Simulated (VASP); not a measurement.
# PtSe2 (P-3m1) in VASP: single point with HSE06

Aim: the single point of PtSe2 with HSE06.

Program: VASP 6.6.1. These are calculated values, not measurements. Logs are shortened: lines on timing, memory, paths and dates and some standing lists are left out, and cuts for length are marked.

## 1. The cell of the first run

Symmetry: P-3m1, No. 164, trigonal system. The conventional cell has a = 3.766 Å, b = 3.766 Å, c = 4.848 Å, α = 90.00°, β = 90.00°, γ = 120.00°. Within 3.3 Å of Pt (site symmetry -3m) lie 6 Se at 2.53 Å. Within 3.4 Å of Se (site symmetry 3m) lie 3 Pt at 2.53 Å and 6 Se at 3.15 to 3.37 Å.

## 2. Single point, HSE06

Input file POSCAR:

```
PtSe2
1.0
    3.7664504449      0.0000000000      0.0000000000
   -1.8832252224      3.2618417674      0.0000000000
    0.0000000000      0.0000000000      4.8484975603
Pt Se
1 2
Direct
    0.0000000000      0.0000000000      0.5000000000
    0.3333333333      0.6666666667      0.7650377440
    0.6666666667      0.3333333333      0.2349622560
```

Input file INCAR.step1:

```
PREC     = Accurate       # precision mode
ENCUT    = 520            # plane-wave cutoff, eV
EDIFF    = 1E-5           # SCF threshold, eV
ISMEAR   = -1             # smearing method
SIGMA    = 0.03           # smearing width, eV
LREAL    = False          # projectors in reciprocal space
LASPH    = True           # aspherical terms in the spheres
NELM     = 60             # most SCF steps
ALGO     = Normal         # electronic algorithm
ISIF     = 2              # what is computed and relaxed
LWAVE    = True           # write WAVECAR
LCHARG   = False          # write CHGCAR
NBANDS   = 18             # bands
GGA      = PE             # functional
KPAR     = 2
```

Input file INCAR.step2:

```
PREC     = Accurate       # precision mode
ENCUT    = 520            # plane-wave cutoff, eV
EDIFF    = 1E-6           # SCF threshold, eV
ISMEAR   = -1             # smearing method
SIGMA    = 0.03           # smearing width, eV
LREAL    = False          # projectors in reciprocal space
LASPH    = True           # aspherical terms in the spheres
NELM     = 60             # most SCF steps
ALGO     = Normal         # electronic algorithm
ISIF     = 2              # what is computed and relaxed
LWAVE    = False          # write WAVECAR
LCHARG   = False          # write CHGCAR
GGA      = PE             # functional
LHFCALC  = True           # exact exchange
HFSCREEN = 0.2079         # screening, 1/A
PRECFOCK = Normal       
NBANDS   = 18             # bands
ISTART   = 1            
KPAR     = 2
```

Input file KPOINTS:

```
Automatic mesh
0
Gamma
  6 6 4
```

Potentials or basis: VASP PAW PBE potentials, release 64 (Pt, Se).

Run with:

```
$ cat potpaw_PBE.64/Pt/POTCAR potpaw_PBE.64/Se/POTCAR > POTCAR
$ cp INCAR.step1 INCAR
$ mpirun -np 2 vasp_std > vasp.out
$ cp INCAR.step2 INCAR
$ mpirun -np 2 vasp_std > vasp.out
```

OUTCAR:

```text
PREC = Accurate
   ENCUT = 520
   EDIFF = 1E-6
   ISMEAR = -1
   LREAL = False
   LASPH = True
   NELM = 60
   ISIF = 2
   GGA = PE
   LHFCALC = True
   HFSCREEN = 0.2079
   PRECFOCK = Normal
   ISTART = 1

 ion  position               nearest neighbor table
   1  0.000  0.000  0.500-   2 2.53   3 2.53   2 2.53   3 2.53   3 2.53   2 2.53
   2  0.333  0.667  0.765-   1 2.53   1 2.53   1 2.53
   3  0.667  0.333  0.235-   1 2.53   1 2.53   1 2.53

  LATTYP: Found a hexagonal cell.
 ALAT       =     3.7664504449
 C/A-ratio  =     1.2872856370

  Lattice vectors:

 A1 = (   3.7664504449,   0.0000000000,   0.0000000000)
 A2 = (  -1.8832252224,   3.2618417674,   0.0000000000)
 A3 = (   0.0000000000,   0.0000000000,   4.8484975603)

Analysis of symmetry for initial positions (statically):
=====================================================================
 Subroutine PRICEL returns:
 Original cell was already a primitive cell.

 Routine SETGRP: Setting up the symmetry group for a
 hexagonal supercell.

 Subroutine GETGRP returns: Found 12 space group operations
 (whereof 12 operations were pure point group operations)
 out of a pool of 24 trial point group operations.

The static configuration has the point symmetry D_3d.

Analysis of symmetry for dynamics (positions and initial velocities):
=====================================================================
 Subroutine PRICEL returns:
 Original cell was already a primitive cell.

 Routine SETGRP: Setting up the symmetry group for a
 hexagonal supercell.

 Subroutine GETGRP returns: Found 12 space group operations
 (whereof 12 operations were pure point group operations)
 out of a pool of 24 trial point group operations.

The dynamic configuration has the point symmetry D_3d.

 Subroutine INISYM returns: Found 12 space group operations
 (whereof 12 operations are pure point group operations),
 and found     1 'primitive' translations

----------------------------------------------------------------------------------------

[... 91 lines left out ...]
   ENCUT  =  520.0 eV  38.22 Ry    6.18 a.u.   7.00  7.00  9.01*2*pi/ulx,y,z
   NELM   =     60;   NELMIN=  2; NELMDL=  0     # of ELM steps
   EDIFF  = 0.1E-05   stopping-criterion for ELM
   LREAL  =      F    real-space projection
   EDIFFG = 0.1E-04   stopping-criterion for IOM
   NSW    =      0    number of steps for IOM
   IBRION =     -1    ionic relax: 0-MD 1-quasi-New 2-CG
   NFREE  =      0    steps in history (QN), initial steepest desc. (CG)
   ISIF   =      2    stress and relaxation
   ISYM   =      3    0-nonsym 1-usesym 2-fastsym
   POTIM  = 0.5000    time-step for ionic-motion
   TEBEG  =    0.0;   TEEND  =   0.0 temperature during run
   PSTRESS=    0.0 pullay stress
   NELECT =      22.0000    total number of electrons
   NUPDOWN=      -1.0000    fix difference up-down
   EMIN   =  10.00;   EMAX   =-10.00  energy-range for DOS
   EFERMI =   0.00;   METHOD = LEGACY
   ISMEAR =    -1;   SIGMA  =   0.03  broadening in eV -4-tet -1-fermi 0-gaus
   EFERMI_NEDOS =   21; number of points for ismear=-14 and -15
   IALGO  =     38    algorithm
   IMIX   =      1    mixing-type and parameters
     AMIX     =   0.40;   BMIX     =  1.00
     AMIX_MAG =   1.60;   BMIX_MAG =  1.00
  volume/ion in A,a.u.               =      19.86       133.99
  Fermi-wavevector in a.u.,A,eV,Ry     =   1.174577  2.219629 18.771032  1.379632
  Thomas-Fermi vector in A             =   2.310972
   LORBIT       =      0    0 simple, 1 ext, 2 COOP (PROOUT), +10 PAW based schemes
   GGA     = PE    functional components
   LHFCALC =     T    Hartree Fock is set to
   PRECFOCK=normal    Normal, Fast or Accurate (Low or Medium for compatibility)
   ENCUT4O =  -1.0   cutoff for four orbital integrals eV
   NKREDX  =     1    reduce k-point grid by
   NKREDY  =     1    reduce k-point grid by
   NKREDZ  =     1    reduce k-point grid by
   AEXX    =    0.2500 exact exchange contribution
   HFSCREEN=    0.2079 screening length (either q_TF or 0.3 A-1)
   HFSCREENC=   0.2079 screening length for correlation (either q_TF or 0.3 A-1)
   ENCUTFOCK=  -1.0 apply spherical cutoff to Coloumb kernel
   IVDW    =     0    specifies the selected vdW correction
   LEPSILON=     F    determine dielectric tensor
   LRPA    =     F    only Hartree local field effects (RPA)
 non-spin polarized calculation
  energy-cutoff  :      520.00
  volume of cell :       59.57
 maximum number of plane-waves:      1620
  NGX = 24; NGY = 24; NGZ = 28

 number of electron      21.9999996 magnetization

 Free energy of the ion-electron system (eV)
  ---------------------------------------------------
  ext. energy  EPLUGINS =         0.00000000
  ---------------------------------------------------
  free energy    TOTEN  =       -17.13079616 eV

  energy without entropy =      -17.12887920  energy(sigma->0) =      -17.12983768

 E-fermi :   6.5845     XC(G=0):  -8.9250

 val. band max:        6.4861697776   @ k =   0.0000   0.1667   0.2500
 cond. band min:       6.6362756456   @ k =   0.0000   0.3333   0.2500
 fundamental gap:      0.1501058679
 Fermi energy:         6.5845024034

 k-point     1 :       0.0000    0.0000    0.0000
  band No.  band energies     occupation
      1     -10.9016      2.00000
      2      -7.4747      2.00000
      3      -1.7130      2.00000
      4      -0.6851      2.00000
      5      -0.6851      2.00000
      6       1.5964      2.00000
[... 481 lines left out ...]
      5      -0.2470      2.00000
      6       1.4633      2.00000
[... 10 lines left out ...]
     17      14.8358      0.00000
     18      17.4184      0.00000

------------------------ aborting loop because EDIFF is reached ----------------------------------------

  FORCE on cell =-STRESS in cart. coord.  units (eV):
  Direction    XX          YY          ZZ          XY          YZ          ZX
  --------------------------------------------------------------------------------------
  -------------------------------------------------------------------------------------
  Total       -0.5909127     -0.5909127      0.2857462     -0.0000000      0.0000000     -0.0000000
  in kB      -15.8939404    -15.8939404      7.6857941     -0.0000000      0.0000000     -0.0000000
  external PRESSURE =      -8.0340289 kB  Pullay stress =       0.0000000 kB

 VOLUME and BASIS-vectors are now :
 -----------------------------------------------------------------------------
  energy-cutoff  :      520.00
  volume of cell :       59.57
      direct lattice vectors                 reciprocal lattice vectors
     3.766450445  0.000000000  0.000000000     0.265501967  0.153287632  0.000000000
    -1.883225222  3.261841767  0.000000000     0.000000000  0.306575264  0.000000000
     0.000000000  0.000000000  4.848497560     0.000000000  0.000000000  0.206249459

 POSITION                                       TOTAL-FORCE (eV/Angst)
 -----------------------------------------------------------------------------------
      0.00000      0.00000      2.42425         0.000000      0.000000      0.000000
     -0.00000      2.17456      3.70928        -0.000000      0.000000     -0.559441
      1.88323      1.08728      1.13921         0.000000      0.000000      0.559441
 -----------------------------------------------------------------------------------
    total drift:                               -0.000000      0.000000      0.000002

  FREE ENERGIE OF THE ION-ELECTRON SYSTEM (eV)
  ---------------------------------------------------
  free  energy   TOTEN  =       -17.1307961592 eV

  energy  without entropy=      -17.1288791974  energy(sigma->0) =      -17.12983768
```

OUTCAR.step1:

```text
PREC = Accurate
   ENCUT = 520
   EDIFF = 1E-5
   ISMEAR = -1
   LREAL = False
   LASPH = True
[... 725 lines left out ...]
      0.00000      0.00000      2.42425         0.000000      0.000000      0.000000
     -0.00000      2.17456      3.70928        -0.000000     -0.000000     -0.015457
      1.88323      1.08728      1.13921         0.000000      0.000000      0.015457
 -----------------------------------------------------------------------------------
    total drift:                                0.000000     -0.000000     -0.000000

  FREE ENERGIE OF THE ION-ELECTRON SYSTEM (eV)
  ---------------------------------------------------
  free  energy   TOTEN  =       -14.2028285244 eV

  energy  without entropy=      -14.1999722576  energy(sigma->0) =      -14.20140039
```

Wall time 46 min (2 MPI ranks of Intel Xeon Platinum 8259CL at 2.50GHz (Skylake/Cascade Lake), shared host); peak memory 0.32 GiB.

What came out:

- Free energy: -17.1308 eV
- Pressure: -0.8 GPa
- Largest force: 0.559 eV/Å
- Band gap on the k mesh: zero (bands 11 and 12 overlap by 0.61 eV)

Forces in eV/Å, atoms in the order of the input:
```
Pt   0.000  0.000  0.000
Se   0.000  0.000 -0.559
Se   0.000  0.000  0.559
```

Caveat: the PAW data sets were made with another functional, which shifts forces and pressure a little; spin-orbit coupling is left out, which moves the levels of the heavy elements.

The gap in the log of VASP goes by the Fermi energy; the results here count the filled bands.